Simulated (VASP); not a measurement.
Method: PBEsol GGA, VASP's PBE PAW potentials (set 64) (plane waves; VASP).

VASP input:

POSCAR:
```
ZrB2
1
    1.5427670043    -2.6721513555     0.0000000000
    1.5427670043     2.6721513555    -0.0000000000
    0.0000000000     0.0000000000     3.4240196350
Zr B
1 2
Direct
  0.0000000000   0.0000000000   0.0000000000
  0.3333330000   0.6666670000   0.5000000000
  0.6666670000   0.3333330000   0.5000000000
```

**INCAR**
```
ALGO=Normal
EDIFF=1E-7
EDIFFG=-0.01
ENCUT=600
GGA=PS
IBRION=2
ISIF=3
ISMEAR=1
LASPH=.True.
LCHARG=.False.
LMAXMIX=4
LREAL=.False.
LWAVE=.False.
NELM=100
NSW=40
PREC=Accurate
PSTRESS=200
SIGMA=0.1
SYSTEM=ZrB2
```

KPOINTS:
```
K-points
0
gamma
 10 10 8
```

POTCAR, in this order: Zr_sv B (PBE.64 set). Program: vasp_std.

The resulting files:

**OSZICAR**
```
       N       E                     dE             d eps       ncg     rms          rms(c)
DAV:   1     0.124578233823E+03    0.12458E+03   -0.10980E+04  1820   0.156E+03
DAV:   2    -0.226418887257E+02   -0.14722E+03   -0.14196E+03  2120   0.363E+02
DAV:   3    -0.288001207307E+02   -0.61582E+01   -0.61129E+01  2868   0.654E+01
DAV:   4    -0.289463331514E+02   -0.14621E+00   -0.14615E+00  2237   0.925E+00
DAV:   5    -0.289493278966E+02   -0.29947E-02   -0.29946E-02  2816   0.111E+00    0.268E+01
DAV:   6    -0.263336923332E+02    0.26156E+01   -0.71726E+00  2164   0.204E+01    0.115E+01
DAV:   7    -0.262825213056E+02    0.51171E-01   -0.96499E-01  2720   0.673E+00    0.374E+00
DAV:   8    -0.262828299798E+02   -0.30867E-03   -0.13125E-01  2170   0.349E+00    0.817E-01
DAV:   9    -0.262788879569E+02    0.39420E-02   -0.21237E-02  2215   0.128E+00    0.149E-01
DAV:  10    -0.262788053892E+02    0.82568E-04   -0.86093E-04  2244   0.284E-01    0.442E-02
DAV:  11    -0.262788099285E+02   -0.45393E-05   -0.29421E-05  2446   0.610E-02    0.163E-02
DAV:  12    -0.262788091183E+02    0.81021E-06   -0.25003E-06  2469   0.171E-02    0.388E-03
DAV:  13    -0.262788091558E+02   -0.37504E-07   -0.79905E-07  2343   0.788E-03
   1 F= -.22754719E+02 E0= -.22754627E+02  d E =-.227547E+02
```

**OUTCAR**
```
------------------------ aborting loop because EDIFF is reached ----------------------------------------
  FORCE on cell =-STRESS in cart. coord.  units (eV):
  Direction    XX          YY          ZZ          XY          YZ          ZX
  --------------------------------------------------------------------------------------
  Total        3.5206861      3.5206875      3.5214402     -0.0000000     -0.0000000      0.0000000
  in kB      199.8067940    199.8068718    199.8495911     -0.0000000     -0.0000000      0.0000000
  external PRESSURE =      -0.1789144 kB  Pullay stress =     200.0000000 kB
  volume of cell :       28.23
      direct lattice vectors                 reciprocal lattice vectors
     1.542767004 -2.672151356  0.000000000     0.324093009 -0.187115149  0.000000000
     1.542767004  2.672151356  0.000000000     0.324093009  0.187115149  0.000000000
     0.000000000  0.000000000  3.424019635     0.000000000  0.000000000  0.292054400
 POSITION                                       TOTAL-FORCE (eV/Angst)
 -----------------------------------------------------------------------------------
      0.00000      0.00000      0.00000        -0.000000      0.000000     -0.000000
      1.54277      0.89072      1.71201        -0.000000      0.000000     -0.000000
      1.54277     -0.89072      1.71201         0.000000     -0.000000      0.000000
 -----------------------------------------------------------------------------------
    total drift:                                0.000000      0.000000      0.000000
  FREE ENERGIE OF THE ION-ELECTRON SYSTEM (eV)
  ---------------------------------------------------
  free  energy   TOTEN  =       -26.2788091558 eV

  energy  without entropy=      -26.2785338123  energy(sigma->0) =      -26.27871737
  enthalpy is  TOTEN    =       -22.7547186697 eV   P V=        3.5240904860

 reached required accuracy - stopping structural energy minimisation
```
(Selected blocks of OUTCAR.)

### OUTCAR
```
 val. band max:       11.2332850205   @ k =   0.2000   0.2000   0.1250

 cond. band min:      11.4381979941   @ k =   0.1000   0.0000   0.5000


 Fermi energy:        11.2433037769

 k-point     1 :       0.0000    0.0000    0.0000
  band No.  band energies     occupation
      1     -36.8370      2.00000
      2     -15.1091      2.00000
      3     -14.4176      2.00000
      4     -14.4176      2.00000
      5      -1.6758      2.00000
      6       8.5672      2.00000
      7       8.5673      2.00000
      8       8.5830      2.00000
      9       9.1741      2.00000
     10      15.1873      0.00000
     11      15.1873      0.00000
     12      16.0718      0.00000
     13      16.0719      0.00000

 k-point     2 :       0.1000    0.0000    0.0000
  band No.  band energies     occupation
      1     -36.8213      2.00000
      2     -15.0866      2.00000
      3     -14.5479      2.00000
      4     -14.4454      2.00000
      5      -1.4577      2.00000
      6       8.0046      2.00000
      7       8.5914      2.00000
      8       8.7893      2.00000
      9       8.9025      2.00000
     10      14.8674      0.00000
     11      15.0447      0.00000
     12      15.3276      0.00000
     13      15.5335      0.00000

 k-point     3 :       0.2000    0.0000    0.0000
  band No.  band energies     occupation
      1     -36.7801      2.00000
      2     -15.0271      2.00000
      3     -14.8762      2.00000
      4     -14.5173      2.00000
      5      -0.8480      2.00000
      6       6.7605      2.00000
      7       8.3172      2.00000
      8       8.5894      2.00000
      9       9.1647      2.00000
     10      13.8289      0.00000
     11      14.7002      0.00000
     12      15.0469      0.00000
     13      15.7254      0.00000

 k-point     4 :       0.3000    0.0000    0.0000
  band No.  band energies     occupation
      1     -36.7286      2.00000
      2     -15.2596      2.00000
      3     -14.9524      2.00000
...
```

The compound is ZrB2 in the AlB2 type structure. It was relaxed first under an external pressure of 20 GPa. It is a metal: the band maximum and minimum in OUTCAR are only the nearest levels on the k-mesh below and above the Fermi energy, not the edges of a gap.
